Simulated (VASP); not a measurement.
# Cd4Te3Se (Amm2) in VASP: single point with PBEsol

Aim: the single point of Cd4Te3Se with PBEsol.

All numbers are computed with VASP 6.6.1; they aren't measurements. Logs are shortened: lines on timing, memory, paths and dates and some standing lists are left out, and cuts for length are marked.

## Step 1: The cell of the first run

It takes space group Amm2 (No. 38, orthorhombic). Conventional cell: a = 4.528 Å, b = 9.048 Å, c = 12.763 Å, α = 90.00°, β = 90.00°, γ = 90.00°. Within 3.5 Å of Cd (site symmetry m) lie 1 Se at 2.67 Å and 3 Te at 2.80 to 2.81 Å. Cd (site symmetry mm2) has 4 Te at 2.78 Å within 3.7 Å. Within 3.6 Å of Cd (site symmetry mm2) lie 2 Se at 2.69 Å and 2 Te at 2.83 Å. Se (site symmetry mm2) has 4 Cd at 2.67 to 2.69 Å within 3.5 Å. Te (site symmetry m) has 4 Cd at 2.78 to 2.83 Å within 3.7 Å. Within 3.7 Å of Te (site symmetry mm2) lie 4 Cd at 2.78 to 2.81 Å.

## Step 2: Single point, PBEsol

Contents of INCAR:

```
ALGO = Normal ; EDIFF = 1E-6
ENCUT = 500 ; GGA = PS
GGA_COMPAT = False ; ISIF = 2
ISMEAR = 0 ; LASPH = True
LCHARG = False ; LREAL = False
LWAVE = False ; NBANDS = 86
NELM = 120 ; PREC = Accurate
SIGMA = 0.1
```

Contents of KPOINTS:

```
k-points
0
Gamma
  4 4 4
```

Contents of POSCAR:

```
Cd4Te3Se
1.0
   -6.4033843057      6.4033843057      0.0000000000
   -6.4005688509      0.0028154548      6.3813392893
   -0.0028154548      6.4005688509      6.3813392893
Cd Se Te
8 2 6
Direct
   -0.0042129998     -0.0059864255      0.0144124252
    0.4957870002     -0.0059864255      0.0144124252
   -0.0005348124      0.5005348124      0.0005348124
    0.0094113928     -0.0094113928      0.4905886072
    0.4994651876      0.5005348124      0.0005348124
    0.5094113928     -0.0094113928      0.4905886072
   -0.0042129998      0.5144124252      0.4940135745
    0.4957870002      0.5144124252      0.4940135745
    0.8736242141      0.8763757859      0.3763757859
    0.3736242141      0.8763757859      0.3763757859
    0.8748500149      0.3733872676      0.3769127027
    0.8748500149      0.8769127027      0.8733872676
    0.3748500149      0.3733872676      0.3769127027
    0.3748500149      0.8769127027      0.8733872676
    0.8762251754      0.3737748246      0.8737748246
    0.3762251754      0.3737748246      0.8737748246
```

Potentials or basis: VASP PAW PBE potentials, release 64 (Cd, Se, Te).

Run with:

```sh
$ cat potpaw_PBE.64/Cd/POTCAR potpaw_PBE.64/Se/POTCAR potpaw_PBE.64/Te/POTCAR > POTCAR
$ mpirun -np 1 vasp_std > vasp.out
```

OUTCAR:

```text
EDIFF = 1E-6
   ENCUT = 500
   GGA = PS
   ISIF = 2
   ISMEAR = 0
   LASPH = True
   LREAL = False
   NELM = 120
   PREC = Accurate

 ion  position               nearest neighbor table
   1  0.996  0.994  0.014-   9 2.67  14 2.80  12 2.80  15 2.81
   2  0.496  0.994  0.014-  10 2.67  14 2.80  12 2.80  16 2.81
   3  0.999  0.501  0.001-  11 2.78  12 2.78  15 2.78  16 2.78
   4  0.009  0.991  0.491-   9 2.69  10 2.69  11 2.83  12 2.83
   5  0.499  0.501  0.001-  13 2.78  14 2.78  16 2.78  15 2.78
   6  0.509  0.991  0.491-  10 2.69   9 2.69  13 2.83  14 2.83
[... 8 lines left out ...]
  15  0.876  0.374  0.874-   3 2.78   5 2.78   1 2.81   7 2.81
  16  0.376  0.374  0.874-   5 2.78   3 2.78   2 2.81   8 2.81

  LATTYP: Found a body centered orthorhombic cell.
 ALAT       =     9.0477896215
 B/A-ratio  =     1.0008801386
 C/A-ratio  =     1.4105852493

  Lattice vectors:

 A1 = (   0.0028154548,  -6.4005688509,  -6.3813392893)
 A2 = (  -0.0028154548,   6.4005688509,  -6.3813392893)
 A3 = (   6.4005688509,  -0.0028154548,   6.3813392893)

Analysis of symmetry for initial positions (statically):
=====================================================================
 Subroutine PRICEL returns following result:

  LATTYP: Found a base centered orthorhombic cell.
 ALAT       =     9.0477896215
 B/A-ratio  =     1.4105852493
 C/A-ratio  =     0.5004400693

  Lattice vectors:

 A1 = (  -3.1988766980,  -3.1988766981,  -6.3813392893)
 A2 = (  -3.1988766981,  -3.1988766980,   6.3813392893)
 A3 = (  -3.2016921528,   3.2016921528,   0.0000000000)

   2 primitive cells build up your supercell.

 Routine SETGRP: Setting up the symmetry group for a
 body centered orthorhombic supercell.

 Subroutine GETGRP returns: Found  4 space group operations
 (whereof  2 operations were pure point group operations)
 out of a pool of  8 trial point group operations.

The static configuration has the point symmetry C_1h.
 The point group associated with its full space group is C_2v.

Analysis of symmetry for dynamics (positions and initial velocities):
=====================================================================
 Subroutine PRICEL returns following result:

  LATTYP: Found a base centered orthorhombic cell.
 ALAT       =     9.0477896215
 B/A-ratio  =     1.4105852493
 C/A-ratio  =     0.5004400693

  Lattice vectors:

 A1 = (  -3.1988766980,  -3.1988766981,  -6.3813392893)
 A2 = (  -3.1988766981,  -3.1988766980,   6.3813392893)
 A3 = (  -3.2016921528,   3.2016921528,   0.0000000000)

   2 primitive cells build up your supercell.

 Routine SETGRP: Setting up the symmetry group for a
 body centered orthorhombic supercell.

 Subroutine GETGRP returns: Found  4 space group operations
 (whereof  2 operations were pure point group operations)
 out of a pool of  8 trial point group operations.

The dynamic configuration has the point symmetry C_1h.
 The point group associated with its full space group is C_2v.

 Subroutine INISYM returns: Found  4 space group operations
 (whereof  2 operations are pure point group operations),
 and found     2 'primitive' translations

----------------------------------------------------------------------------------------

                                     Primitive cell

  volume of cell :     261.4261

  direct lattice vectors                    reciprocal lattice vectors
    -3.198876698 -3.198876698 -6.381339289    -0.078152434 -0.078152434 -0.078353458
    -3.198876698 -3.198876698  6.381339289    -0.078152434 -0.078152434  0.078353458
    -3.201692153  3.201692153  0.000000000    -0.156167419  0.156167419 -0.000000000

  length of vectors
     7.822219339  7.822219339  4.527876465     0.135480147  0.135480147  0.220854082

  position of ions in fractional coordinates (direct lattice)
     0.985587575  0.994013575  0.000000000
     0.999465188  0.500534812  0.500000000
     0.509411393  0.990588607  0.500000000
     0.505986425  0.514412425  0.000000000
     0.623624214  0.876375786  0.000000000
     0.623087297  0.373387268  0.500000000
     0.126612732  0.876912703  0.500000000
     0.126225175  0.373774825  0.000000000

  ion indices of the primitive-cell ions
   primitive index   ion index
                 1           1
                 2           3
                 3           4
                 4           7
                 5           9
                 6          11
                 7          12
                 8          15

----------------------------------------------------------------------------------------

 KPOINTS: k-points

Automatic generation of k-mesh.
 Grid dimensions read from file:
 generate k-points for:    4    4    4

 Generating k-lattice:

  Cartesian coordinates                     Fractional coordinates (reciprocal lattice)
    -0.019520927  0.019520927 -0.019588365     0.250000000  0.000000000  0.000000000
    -0.019538108 -0.019538108  0.019588365     0.000000000  0.250000000  0.000000000
     0.019538108  0.019538108  0.019588365     0.000000000  0.000000000  0.250000000

  Length of vectors
     0.033850218  0.033870037  0.033870037

  Shift w.r.t. Gamma in fractional coordinates (k-lattice)
     0.000000000  0.000000000  0.000000000

 Subroutine IBZKPT returns following result:
 ===========================================

 Found     18 irreducible k-points:

 Following reciprocal coordinates:
            Coordinates               Weight
  0.000000  0.000000  0.000000      1.000000
  0.250000  0.000000  0.000000      4.000000
  0.500000  0.000000  0.000000      2.000000
  0.000000  0.250000  0.000000      4.000000
  0.250000  0.250000  0.000000      4.000000
  0.500000  0.250000  0.000000      8.000000
[... 10 lines left out ...]
  0.500000 -0.250000  0.250000      2.000000
  0.000000  0.500000  0.500000      1.000000
   k-points           NKPTS =     18   k-points in BZ     NKDIM =     18   number of bands    NBANDS=     86
   number of dos      NEDOS =    301   number of ions     NIONS =     16
   total plane-waves  NPLWV = 343000
   dimension x,y,z NGX =    70 NGY =   70 NGZ =   70
   dimension x,y,z NGXF=   140 NGYF=  140 NGZF=  140
   ions per type =               8   2   6
   NGX,Y,Z   is equivalent  to a cutoff of  12.85, 12.88, 12.88 a.u.
   NGXF,Y,Z  is equivalent  to a cutoff of  25.70, 25.75, 25.75 a.u.
 SYSTEM =  unknown system
   PREC   = accura    normal or accurate (medium, high low for compatibility)
   ISTART =      0    job   : 0-new  1-cont  2-samecut
   ICHARG =      2    charge: 1-file 2-atom 10-const
   ISPIN  =      1    spin polarized calculation?
   LNONCOLLINEAR =      F non collinear calculations
   LSORBIT =      F    spin-orbit coupling
   LASPH  =      T    aspherical Exc in radial PAW
   ENCUT  =  500.0 eV  36.75 Ry    6.06 a.u.  16.51 16.48 16.48*2*pi/ulx,y,z
   NELM   =    120;   NELMIN=  2; NELMDL= -5     # of ELM steps
   EDIFF  = 0.1E-05   stopping-criterion for ELM
   LREAL  =      F    real-space projection
   EDIFFG = 0.1E-04   stopping-criterion for IOM
   NSW    =      0    number of steps for IOM
   IBRION =     -1    ionic relax: 0-MD 1-quasi-New 2-CG
   NFREE  =      0    steps in history (QN), initial steepest desc. (CG)
   ISIF   =      2    stress and relaxation
   ISYM   =      2    0-nonsym 1-usesym 2-fastsym
   POTIM  = 0.5000    time-step for ionic-motion
   TEBEG  =    0.0;   TEEND  =   0.0 temperature during run
   PSTRESS=    0.0 pullay stress
   NELECT =     144.0000    total number of electrons
   NUPDOWN=      -1.0000    fix difference up-down
   EMIN   =  10.00;   EMAX   =-10.00  energy-range for DOS
   EFERMI =   0.00;   METHOD = LEGACY
   ISMEAR =     0;   SIGMA  =   0.10  broadening in eV -4-tet -1-fermi 0-gaus
   EFERMI_NEDOS =   21; number of points for ismear=-14 and -15
   IALGO  =     38    algorithm
   IMIX   =      4    mixing-type and parameters
     AMIX     =   0.40;   BMIX     =  1.00
     AMIX_MAG =   1.60;   BMIX_MAG =  1.00
  volume/ion in A,a.u.               =      32.68       220.52
  Fermi-wavevector in a.u.,A,eV,Ry     =   1.065130  2.012804 15.435841  1.134502
  Thomas-Fermi vector in A             =   2.200672
   LORBIT       =      0    0 simple, 1 ext, 2 COOP (PROOUT), +10 PAW based schemes
   GGA     = PS    functional components
   LHFCALC =     F    Hartree Fock is set to
   AEXX    =    0.0000 exact exchange contribution
   IVDW    =     0    specifies the selected vdW correction
   LEPSILON=     F    determine dielectric tensor
   LRPA    =     F    only Hartree local field effects (RPA)
 non-spin polarized calculation
 Gauss-broadening in eV      SIGMA  =   0.10
  energy-cutoff  :      500.00
  volume of cell :      522.85
 maximum number of plane-waves:     13339
 NGX is ok and might be reduce to    70
   NGX = 33   NGY = 33   NGZ = 33

 number of electron     144.0000005 magnetization

 Free energy of the ion-electron system (eV)
  ---------------------------------------------------
  ext. energy  EPLUGINS =         0.00000000
  ---------------------------------------------------
  free energy    TOTEN  =       -45.10229968 eV

  energy without entropy =      -45.10217206  energy(sigma->0) =      -45.10223587

 E-fermi :   2.1317     XC(G=0):  -8.8364

 val. band max:        1.9578715402   @ k =   0.0000   0.0000   0.0000
 cond. band min:       2.2951973093   @ k =   0.0000   0.0000   0.0000
 fundamental gap:      0.3373257691
 Fermi energy:         2.1316854760

 k-point     1 :       0.0000    0.0000    0.0000
  band No.  band energies     occupation
      1     -10.6637      2.00000
      2     -10.5505      2.00000
      3      -9.1349      2.00000
      4      -8.8427      2.00000
      5      -8.8412      2.00000
      6      -8.7473      2.00000
[... 76 lines left out ...]
     83       4.7156      0.00000
     84       6.7165      0.00000

 k-point     2 :       0.2500    0.0000    0.0000
  band No.  band energies     occupation
      1     -10.6455      2.00000
      2     -10.5655      2.00000
      3      -9.0884      2.00000
      4      -8.8717      2.00000
      5      -8.8226      2.00000
      6      -8.7606      2.00000
[... 1381 lines left out ...]
     83       6.0308      0.00000
     84       6.0308      0.00000

 k-point    18 :       0.0000    0.5000    0.5000
  band No.  band energies     occupation
      1     -10.6485      2.00000
      2     -10.5521      2.00000
      3      -8.9857      2.00000
      4      -8.8907      2.00000
      5      -8.8461      2.00000
      6      -8.8443      2.00000
[... 76 lines left out ...]
     83       6.3192      0.00000
     84       6.6910      0.00000
 [bands above 84 left out]

------------------------ aborting loop because EDIFF is reached ----------------------------------------

  FORCE on cell =-STRESS in cart. coord.  units (eV):
  Direction    XX          YY          ZZ          XY          YZ          ZX
  --------------------------------------------------------------------------------------
  -------------------------------------------------------------------------------------
  Total        0.2108948      0.2108948      0.3232223     -0.0448053      0.0000000      0.0000000
  in kB        0.6462457      0.6462457      0.9904510     -0.1372970      0.0000000      0.0000000
  external PRESSURE =       0.7609808 kB  Pullay stress =       0.0000000 kB

 VOLUME and BASIS-vectors are now :
 -----------------------------------------------------------------------------
  energy-cutoff  :      500.00
  volume of cell :      522.85
      direct lattice vectors                 reciprocal lattice vectors
    -6.403384306  6.403384306  0.000000000    -0.078083710  0.078083710 -0.078353458
    -6.400568851  0.002815455  6.381339289    -0.078152434 -0.078152434  0.078353458
    -0.002815455  6.400568851  6.381339289     0.078152434  0.078152434  0.078353458

 POSITION                                       TOTAL-FORCE (eV/Angst)
 -----------------------------------------------------------------------------------
    -12.73870      6.47145      6.43511         0.013044      0.013044      0.008820
     -9.53701      3.26976      6.43511         0.013044      0.013044      0.008820
     -9.60367      6.40479      3.19750         0.000000      0.000000     -0.002957
     -6.40198      3.20310      9.45189         0.000000     -0.000000      0.034588
     -6.40198      3.20310      3.19750         0.000000      0.000000     -0.002957
     -9.60367      6.40479      9.45189         0.000000     -0.000000      0.034588
[... 8 lines left out ...]
     -8.00564     11.20451      7.96104         0.000000      0.000000      0.000883
     -4.80395      8.00282      7.96104         0.000000      0.000000      0.000883
 -----------------------------------------------------------------------------------
    total drift:                                0.000002     -0.000002      0.000392

  FREE ENERGIE OF THE ION-ELECTRON SYSTEM (eV)
  ---------------------------------------------------
  free  energy   TOTEN  =       -45.1022996765 eV

  energy  without entropy=      -45.1021720553  energy(sigma->0) =      -45.10223587
```

It took 16 min on 1 thread of Intel Xeon Platinum 8488C (Sapphire Rapids), shared host; peak memory 1.1 GiB.

Results:

* Free energy: -45.1023 eV
* Pressure: 0.1 GPa
* Largest force: 0.040 eV/Å
* Band gap on the k mesh: 0.34 eV

Forces on the atoms (eV/Å):
```
Cd   0.013  0.013  0.009
Cd   0.013  0.013  0.009
Cd   0.000  0.000 -0.003
Cd   0.000  0.000  0.035
Cd   0.000  0.000 -0.003
Cd   0.000  0.000  0.035
Cd  -0.013 -0.013  0.009
Cd  -0.013 -0.013  0.009
Se   0.000  0.000 -0.040
Se   0.000  0.000 -0.040
Te   0.010  0.010 -0.005
Te  -0.010 -0.010 -0.005
Te   0.010  0.010 -0.005
Te  -0.010 -0.010 -0.005
Te   0.000  0.000  0.001
Te   0.000  0.000  0.001
```

Levels at points of the mesh, in eV from the valence-band top:
```
           k point  band 70  band 71  band 72  band 73  band 74  band 75
(0.00, 0.00, 0.00)    -0.06    -0.02     0.00     0.34     1.54     1.72
(0.50, 0.00, 0.00)    -0.47    -0.46    -0.46     1.79     1.79     2.90
(0.00, 0.50, 0.00)    -0.60    -0.30    -0.29     1.56     2.13     2.75
(0.50, 0.50, 0.00)    -0.82    -0.76    -0.76     2.70     2.70     3.04
(0.00, 0.50, 0.50)    -0.82    -0.71    -0.71     2.57     2.87     2.93
```

Caveat: the PAW data sets were made with another functional, which shifts forces and pressure a little; spin-orbit coupling is left out, which moves the levels of the heavy elements.
